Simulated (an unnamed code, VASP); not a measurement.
# Cross-check of NiSeS (2H NiSSe monolayer) between VASP and the unnamed code, part 2 of 2

One calculation is typed for both programs; each brings its own data sets. How far apart do they land? Of the first pair: The structure shown is the end of the unnamed-code relaxation below.

VASP 6.6.1 and the unnamed code.

So far. Step 4 (Differences): The largest component of a force difference here is 43 meV/Å. Where the cell holds vacuum, a pressure given here is an average over it and none of the material.

**6. VASP: single point, PBE, start cell, pair 2**

Level of this step: PBE, no spin polarisation; plane waves and PAW (Ni, S, Se) (VASP).

The same cell, functional, mesh and smearing now go to VASP, with its own data sets.

Input file INCAR:

```
SYSTEM = NiSeS
PREC = Accurate
ENCUT = 520
EDIFF = 1E-06
NELM = 120
ISMEAR = -1
SIGMA = 0.05
LREAL = .FALSE.
ALGO = Normal
GGA = PE
NBANDS = 17
LASPH = .TRUE.
LORBIT = 11
LWAVE = .FALSE.
LCHARG = .FALSE.
ISIF = 2
GGA_COMPAT = .FALSE.
```

Input file POSCAR:

```
NiSeS
1.0
    3.0130100000      0.0000000000      0.0000000000
   -1.5065050000      2.6093430000      0.0000000000
    0.0000000000      0.0000000000     16.0600000000
Ni S Se
1 1 1
Direct
    0.0000000000      0.0000000000      0.5046240971
    0.3333333333      0.6666666667      0.5929099004
    0.3333333333      0.6666666667      0.4024660025
```

Input file KPOINTS:

```
Automatic mesh
0
Gamma
7 7 1
0 0 0
```

The projector-augmented-wave data sets are Ni, S and Se (PBE family, release 64).

On the command line:

```
$ mpirun -np 1 vasp_std
```

Numbers of over 12 decimals in the logs are rounded to 6 here.

Output:

```text
[... set-up lines as in an earlier step ...]
 entering main loop
       N       E                     dE             d eps       ncg     rms          rms(c)
DAV:   1     0.154270659132E+03    0.15427E+03   -0.90029E+03   272   0.109E+03
DAV:   2     0.235099225576E+01   -0.15192E+03   -0.14481E+03   341   0.240E+02
DAV:   3    -0.141924438499E+02   -0.16543E+02   -0.16273E+02   342   0.876E+01
DAV:   4    -0.146313429866E+02   -0.43890E+00   -0.43788E+00   367   0.159E+01
[...]
DAV:  22    -0.128466153663E+02   -0.85904E-05   -0.23109E-07   244   0.646E-03    0.178E-03
DAV:  23    -0.128466183630E+02   -0.29968E-05   -0.88035E-08   244   0.282E-03    0.955E-04
DAV:  24    -0.128466187836E+02   -0.42060E-06   -0.13590E-08   248   0.161E-03
   1 F= -.12846619E+02 E0= -.12830159E+02  d E =-.329205E-01
```

Hardware: 1 MPI rank of Intel Xeon Platinum 8488C (Sapphire Rapids), shared host.

Parts of OUTCAR (step 6):

```text
  Total        3.3918685      3.3918680      1.6016130      0.0000000      0.0000000     -0.0000000
  in kB       43.0400046     43.0399980     20.3231431      0.0000000      0.0000000     -0.0000000
  external PRESSURE =      35.4677152 kB  Pullay stress =       0.0000000 kB

 POSITION                                       TOTAL-FORCE (eV/Angst)
 -----------------------------------------------------------------------------------
      0.00000      0.00000      8.10426         0.000000     -0.000000      0.522598
     -0.00000      1.73956      9.52213        -0.000000      0.000000      0.245480
     -0.00000      1.73956      6.46360        -0.000000      0.000000     -0.768077
 -----------------------------------------------------------------------------------
    total drift:                                0.000000     -0.000005      0.000068

  FREE ENERGIE OF THE ION-ELECTRON SYSTEM (eV)
  ---------------------------------------------------
  free  energy   TOTEN  =       -12.8466187836 eV

  energy  without entropy=      -12.8136982799  energy(sigma->0) =      -12.83015853

[... 3 further parts left out ...]
[key lines of the parts left out:]
E-fermi :  -0.3752
```

**7. Comparison**

What differs besides the data sets and the points named for the pairs above, as far as they apply: the data sets hold 40 valence electrons in the unnamed code (on its default PAW (the set named soft_2) files) and 22 in VASP; the cutoff is 420 eV in the unnamed code and 520 eV in VASP. Total energies have different zeros and are not compared.

Forces (eV/Å; atoms numbered as in POSCAR):

```
atom       unnamed x, y, z          VASP x, y, z
 Ni1   0.000, 0.000, 0.495   0.000, 0.000, 0.523
  S2   0.000, 0.000, 0.239   0.000, 0.000, 0.245
 Se3  0.000, 0.000, -0.734  0.000, 0.000, -0.768
```

The forces differ by 15 meV/Å r.m.s., which is 4.6 % of the r.m.s. force of 0.320 eV/Å (both taken over all components). Where the cell holds vacuum, a pressure given here is an average over it and none of the material.

**8. The unnamed code: relaxation, PBE**

This run makes the geometry at which the two programs are then compared.

The structure compared here is the end of the unnamed-code relaxation.

This is the run of step 5 again, met here at its other cell.

**9. VASP: single point, PBE, cell relaxed in part, pair 3**

The same cell, functional, mesh and smearing now go to VASP, with its own data sets.

INCAR, as its differences from that of step 6:

```diff
@@ -2,3 +2,3 @@
 PREC = Accurate
-ENCUT = 520
+ENCUT = 600
 EDIFF = 1E-06
```

Input file POSCAR:

```
NiSeS
1.0
    3.5258803415      0.0000000000      0.0000000000
   -1.7629401708      3.0535019464      0.0000000000
    0.0000000000      0.0000000000     16.0600000000
Ni S Se
1 1 1
Direct
    0.0000000000      0.0000000000      0.5058104441
    0.3333333333      0.6666666667      0.5706225498
    0.3333333333      0.6666666667      0.4235670061
```

KPOINTS is that of step 6.

On the command line:

```
$ mpirun -np 1 vasp_std
```

Output:

```text
[... set-up lines as in an earlier step ...]
 entering main loop
       N       E                     dE             d eps       ncg     rms          rms(c)
DAV:   1     0.158175521289E+03    0.15818E+03   -0.89951E+03   272   0.115E+03
DAV:   2     0.442554184266E+01   -0.15375E+03   -0.14833E+03   351   0.239E+02
DAV:   3    -0.140377922495E+02   -0.18463E+02   -0.17986E+02   343   0.858E+01
DAV:   4    -0.146176130568E+02   -0.57982E+00   -0.57705E+00   357   0.172E+01
[...]
DAV:  23    -0.132728978239E+02   -0.17285E-05   -0.11364E-07   276   0.184E-03    0.101E-03
DAV:  24    -0.132728988939E+02   -0.10701E-05   -0.44780E-08   255   0.155E-03    0.654E-04
DAV:  25    -0.132728991765E+02   -0.28252E-06   -0.19938E-08   268   0.145E-03
   1 F= -.13272899E+02 E0= -.13265111E+02  d E =-.155762E-01
```

Hardware: 1 MPI rank of Intel Xeon Platinum 8488C (Sapphire Rapids), shared host.

OUTCAR, selected parts (step 9):

```text
  Total        0.0519224      0.0519224     -0.0948560     -0.0000000     -0.0000000     -0.0000000
  in kB        0.4811208      0.4811208     -0.8789497     -0.0000000     -0.0000000     -0.0000000
  external PRESSURE =       0.0277640 kB  Pullay stress =       0.0000000 kB

 POSITION                                       TOTAL-FORCE (eV/Angst)
 -----------------------------------------------------------------------------------
      0.00000      0.00000      8.12332         0.000000     -0.000000      0.015366
     -0.00000      2.03567      9.16420        -0.000000     -0.000000     -0.044249
     -0.00000      2.03567      6.80249        -0.000000      0.000000      0.028883
 -----------------------------------------------------------------------------------
    total drift:                                0.000000     -0.000000      0.000201

  FREE ENERGIE OF THE ION-ELECTRON SYSTEM (eV)
  ---------------------------------------------------
  free  energy   TOTEN  =       -13.2728991765 eV

  energy  without entropy=      -13.2573229478  energy(sigma->0) =      -13.26511106

[... 1 part as in an earlier step ...]

[... 2 further parts left out ...]
[key lines of the parts left out:]
E-fermi :  -0.9090
```

**10. Comparison**

What differs besides the data sets and the points named for the pairs above, as far as they apply: the data sets hold 40 valence electrons in the unnamed code (on its default PAW (the set named soft_2) files) and 22 in VASP. Total energies have different zeros and are not compared.

Compared:

```
      quantity  unnamed  VASP  difference
pressure (GPa)    0.00  0.00        0.00
```

The largest component of a force difference here is 46 meV/Å. Where the cell holds vacuum, a pressure given here is an average over it and none of the material.

**11. Summary of results**

| Property | Result |
| --- | --- |
| r.m.s. force difference (single point, PBE, cell relaxed in part, pair 1) | 18 meV/Å |
| r.m.s. force difference (single point, PBE, start cell, pair 2) | 4.6 % of the r.m.s. force |
| r.m.s. force difference (single point, PBE, cell relaxed in part, pair 3) | 19 meV/Å |

The r.m.s. force difference is 19 meV/Å (single point, PBE, cell relaxed in part, pair 3), beyond the 12 meV/Å picked in this series as the mark of a large difference. The data sets hold unlike numbers of valence electrons (40 in the unnamed code and 22 in VASP), so part of the differences may come from the potentials. What causes the difference of the single point, PBE, cell relaxed in part, pair 1 pair stays open here. What causes the difference of the single point, PBE, start cell, pair 2 pair stays open here. What causes the difference of the single point, PBE, cell relaxed in part, pair 3 pair stays open here. 1 further pair of this series is not shown here. Such differences can come from data sets, numerical settings and the points named under the comparisons, not from the functional's error against experiment.

[Lines on the potential files, build, host, timing and source positions are cut from VASP's logs without a mark.]

[Logs are printed without paths, hosts, clocks, repeated set-up lines and the standing remarks that a program may print on its own settings, such as how far it seeks lower states.]

[Hosts, paths, dates, database ids (printed as entryN), source tags and the programs' standing remarks are cut or masked in the printed files.]

[VASP runs that did not converge can be left out without a line of their own.]
